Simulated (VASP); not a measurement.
# CuRe2Cl (R-3m) in VASP: single point with PBE0

Aim: the single point of CuRe2Cl with PBE0.

All numbers are computed with VASP 6.6.1; they aren't measurements. Logs are shortened: lines on timing, memory, paths and dates and some standing lists are left out, and cuts for length are marked.

## Step 1: The crystal as given

Symmetry: R-3m, No. 166, trigonal system. The conventional cell has a = 3.611 Å, b = 3.611 Å, c = 20.077 Å, α = 90.00°, β = 90.00°, γ = 120.00°. Cl (site symmetry -3m) is surrounded by 6 Re at 2.29 Å. Cu (site symmetry -3m) is surrounded by 2 Re at 2.39 Å. Re (site symmetry 3m) has 3 Cl at 2.29 Å and 1 Cu at 2.39 Å as nearest neighbours.

The cell was built by a generator and needn't be a form met in nature.

## Step 2: Single point, PBE0

POSCAR reads:

```
CuRe2Cl
1.0
    3.6106770000      0.0000000000      0.0000000000
   -1.8053380000      3.1269430000      0.0000000000
    0.0000000000     -2.0846250000      6.6924980000
Cl Cu Re
1 1 2
Direct
    0.5000000000      0.0000000000      0.5000000000
    0.0000000000      0.0000000000      0.0000000000
    0.1190000000      0.2380000000      0.3570000000
    0.8810000000      0.7620000000      0.6430000000
```

INCAR.step1 reads:

```
ALGO = Normal
EDIFF = 1E-5
ENCUT = 520
GGA = PE
ISIF = 2
ISMEAR = -1
ISYM = 0
LASPH = T
LCHARG = F
LREAL = F
LWAVE = T
NBANDS = 24
NELM = 100
PREC = Accurate
SIGMA = 0.1
```

INCAR.step2 reads:

```
AEXX = 0.25
ALGO = Normal
EDIFF = 1E-7
ENCUT = 520
GGA = PE
HFRCUT = -1
ISIF = 2
ISMEAR = -1
ISTART = 1
ISYM = 0
LASPH = T
LCHARG = F
LHFCALC = T
LREAL = F
LWAVE = F
NBANDS = 24
NELM = 100
PREC = Accurate
PRECFOCK = Normal
SIGMA = 0.1
```

KPOINTS reads:

```
k-points
0
Gamma
  4 4 2
```

Potentials or basis: VASP PAW PBE potentials, release 64 (Cl, Cu, Re).

Command:

```
$ cat potpaw_PBE.64/Cl/POTCAR potpaw_PBE.64/Cu/POTCAR potpaw_PBE.64/Re/POTCAR > POTCAR
$ cp INCAR.step1 INCAR
$ mpirun -np 1 vasp_std > vasp.out
$ cp INCAR.step2 INCAR
$ mpirun -np 1 vasp_std > vasp.out
```

OUTCAR:

```text
AEXX = 0.25
   EDIFF = 1E-7
   ENCUT = 520
   GGA = PE
   ISIF = 2
   ISMEAR = -1
   ISTART = 1
   ISYM = 0
   LASPH = T
   LHFCALC = T
   LREAL = F
   NELM = 100
   PREC = Accurate
   PRECFOCK = Normal

 ion  position               nearest neighbor table
   1  0.500  0.000  0.500-   3 2.29   4 2.29   3 2.29   4 2.29   3 2.29   4 2.29
   2  0.000  0.000  0.000-   3 2.39   4 2.39
   3  0.119  0.238  0.357-   1 2.29   1 2.29   1 2.29   2 2.39   4 2.83   4 2.83   4 2.83
   4  0.881  0.762  0.643-   1 2.29   1 2.29   1 2.29   2 2.39   3 2.83   3 2.83   3 2.83

IMPORTANT INFORMATION: All symmetrisations will be switched off!
NOSYMM: (Re-)initialisation of all symmetry stuff for point group C_1.

----------------------------------------------------------------------------------------

                                     Primitive cell

  volume of cell :      75.5609

  direct lattice vectors                    reciprocal lattice vectors
     3.610677000  0.000000000  0.000000000     0.276956371  0.159900536  0.049806911
    -1.805338000  3.126943000  0.000000000     0.000000000  0.319801160  0.099613850
     0.000000000 -2.084625000  6.692498000     0.000000000  0.000000000  0.149421038

  length of vectors
     3.610677000  3.610681074  7.009649839     0.323656827  0.334956268  0.149421038

  position of ions in fractional coordinates (direct lattice)
     0.500000000  0.000000000  0.500000000
     0.000000000  0.000000000  0.000000000
     0.119000000  0.238000000  0.357000000
     0.881000000  0.762000000  0.643000000

  ion indices of the primitive-cell ions
   primitive index   ion index
                 1           1
                 2           2
                 3           3
                 4           4

----------------------------------------------------------------------------------------

 KPOINTS: k-points

Automatic generation of k-mesh.
 Grid dimensions read from file:
 generate k-points for:    4    4    2

 Generating k-lattice:

  Cartesian coordinates                     Fractional coordinates (reciprocal lattice)
     0.069239093  0.039975134  0.012451728     0.250000000  0.000000000  0.000000000
     0.000000000  0.079950290  0.024903463     0.000000000  0.250000000  0.000000000
     0.000000000  0.000000000  0.074710519     0.000000000  0.000000000  0.500000000

  Length of vectors
     0.080914207  0.083739067  0.074710519

  Shift w.r.t. Gamma in fractional coordinates (k-lattice)
     0.000000000  0.000000000  0.000000000

[... 77 lines left out ...]
   PSTRESS=    0.0 pullay stress
   NELECT =      32.0000    total number of electrons
   NUPDOWN=      -1.0000    fix difference up-down
   EMIN   =  10.00;   EMAX   =-10.00  energy-range for DOS
   EFERMI =   0.00;   METHOD = LEGACY
   ISMEAR =    -1;   SIGMA  =   0.10  broadening in eV -4-tet -1-fermi 0-gaus
   EFERMI_NEDOS =   21; number of points for ismear=-14 and -15
   IALGO  =     38    algorithm
   IMIX   =      1    mixing-type and parameters
     AMIX     =   0.40;   BMIX     =  1.00
     AMIX_MAG =   1.60;   BMIX_MAG =  1.00
  volume/ion in A,a.u.               =      18.89       127.48
  Fermi-wavevector in a.u.,A,eV,Ry     =   1.229398  2.323226 20.564113  1.511420
  Thomas-Fermi vector in A             =   2.364287
   LORBIT       =      0    0 simple, 1 ext, 2 COOP (PROOUT), +10 PAW based schemes
   GGA     = PE    functional components
   LHFCALC =     T    Hartree Fock is set to
   PRECFOCK=normal    Normal, Fast or Accurate (Low or Medium for compatibility)
   ENCUT4O =  -1.0   cutoff for four orbital integrals eV
   NKREDX  =     1    reduce k-point grid by
   NKREDY  =     1    reduce k-point grid by
   NKREDZ  =     1    reduce k-point grid by
   AEXX    =    0.2500 exact exchange contribution
   HFSCREEN=    0.0000 screening length (either q_TF or 0.3 A-1)
   HFSCREENC=   0.0000 screening length for correlation (either q_TF or 0.3 A-1)
   ENCUTFOCK=  -1.0 apply spherical cutoff to Coloumb kernel
   IVDW    =     0    specifies the selected vdW correction
   LEPSILON=     F    determine dielectric tensor
   LRPA    =     F    only Hartree local field effects (RPA)
 non-spin polarized calculation
  energy-cutoff  :      520.00
  volume of cell :       75.56
 maximum number of plane-waves:      2058
 NGX is ok and might be reduce to    28
  NGX = 24; NGY = 24; NGZ = 40

 number of electron      32.0000007 magnetization

 Free energy of the ion-electron system (eV)
  ---------------------------------------------------
  ext. energy  EPLUGINS =         0.00000000
  ---------------------------------------------------
  free energy    TOTEN  =       -29.02047862 eV

  energy without entropy =      -29.00114711  energy(sigma->0) =      -29.01081287

 E-fermi :   4.9151     XC(G=0):  -8.5773

 val. band max:        4.8377424548   @ k =   0.5000   0.2500   0.5000
 cond. band min:       5.3458969366   @ k =   0.0000   0.0000   0.5000
 fundamental gap:      0.5081544818
 Fermi energy:         4.9151434579

 k-point     1 :       0.0000    0.0000    0.0000
  band No.  band energies     occupation
      1     -18.4260      2.00000
      2      -6.6601      2.00000
      3      -6.6585      2.00000
      4      -6.5442      2.00000
      5      -0.9942      2.00000
      6       0.0044      2.00000
[... 529 lines left out ...]
     23      10.6923      0.00000
     24      13.6321      0.00000

------------------------ aborting loop because EDIFF is reached ----------------------------------------

  FORCE on cell =-STRESS in cart. coord.  units (eV):
  Direction    XX          YY          ZZ          XY          YZ          ZX
  --------------------------------------------------------------------------------------
  -------------------------------------------------------------------------------------
  Total       -2.5085483     -2.7264713      0.0502232     -0.0000380      0.0396762     -0.0000024
  in kB      -53.1907598    -57.8115557      1.0649221     -0.0008063      0.8412854     -0.0000502
  external PRESSURE =     -36.6457978 kB  Pullay stress =       0.0000000 kB

 VOLUME and BASIS-vectors are now :
 -----------------------------------------------------------------------------
  energy-cutoff  :      520.00
  volume of cell :       75.56
      direct lattice vectors                 reciprocal lattice vectors
     3.610677000  0.000000000  0.000000000     0.276956371  0.159900536  0.049806911
    -1.805338000  3.126943000  0.000000000     0.000000000  0.319801160  0.099613850
     0.000000000 -2.084625000  6.692498000     0.000000000  0.000000000  0.149421038

 POSITION                                       TOTAL-FORCE (eV/Angst)
 -----------------------------------------------------------------------------------
      1.80534     -1.04231      3.34625         0.000002     -0.000001      0.000012
      0.00000      0.00000      0.00000         0.000000      0.000001     -0.000016
      0.00000      0.00000      2.38922        -0.000000      0.019165      3.215281
      1.80534      1.04232      4.30328        -0.000002     -0.019165     -3.215278
 -----------------------------------------------------------------------------------
    total drift:                               -0.000002      0.000002      0.000031

  FREE ENERGIE OF THE ION-ELECTRON SYSTEM (eV)
  ---------------------------------------------------
  free  energy   TOTEN  =       -29.0204786232 eV

  energy  without entropy=      -29.0011471146  energy(sigma->0) =      -29.01081287
```

OUTCAR.step1:

```text
EDIFF = 1E-5
   ENCUT = 520
   GGA = PE
   ISIF = 2
[... 748 lines left out ...]
      1.80534     -1.04231      3.34625        -0.000019     -0.000030      0.000193
      0.00000      0.00000      0.00000        -0.000005     -0.000025     -0.000092
      0.00000      0.00000      2.38922        -0.000011     -0.027279      1.580382
      1.80534      1.04232      4.30328         0.000035      0.027335     -1.580482
 -----------------------------------------------------------------------------------
    total drift:                                0.000019      0.000045      0.000283

  FREE ENERGIE OF THE ION-ELECTRON SYSTEM (eV)
  ---------------------------------------------------
  free  energy   TOTEN  =       -21.9760036525 eV

  energy  without entropy=      -21.8844814869  energy(sigma->0) =      -21.93024257
```

It took 42 min on 1 thread of Intel Xeon Platinum 8559C (Emerald Rapids), shared host; peak memory 0.25 GiB.

Results:

| Quantity | Value |
| --- | --- |
| Free energy | -29.0205 eV |
| Pressure | -3.7 GPa |
| Largest force | 3.215 eV/Å |
| Band gap on the k mesh | none (metal or under the smearing width) |

Forces on the atoms (eV/Å):
```
Cl   0.000  0.000  0.000
Cu   0.000  0.000  0.000
Re   0.000  0.019  3.215
Re   0.000 -0.019 -3.215
```

Caveat: the k mesh is coarse (spacing up to 0.53 Å⁻¹), so the values aren't converged, least of all with exact exchange; the PAW data sets were made with another functional, which shifts forces and pressure a little; the run has no spin polarisation.
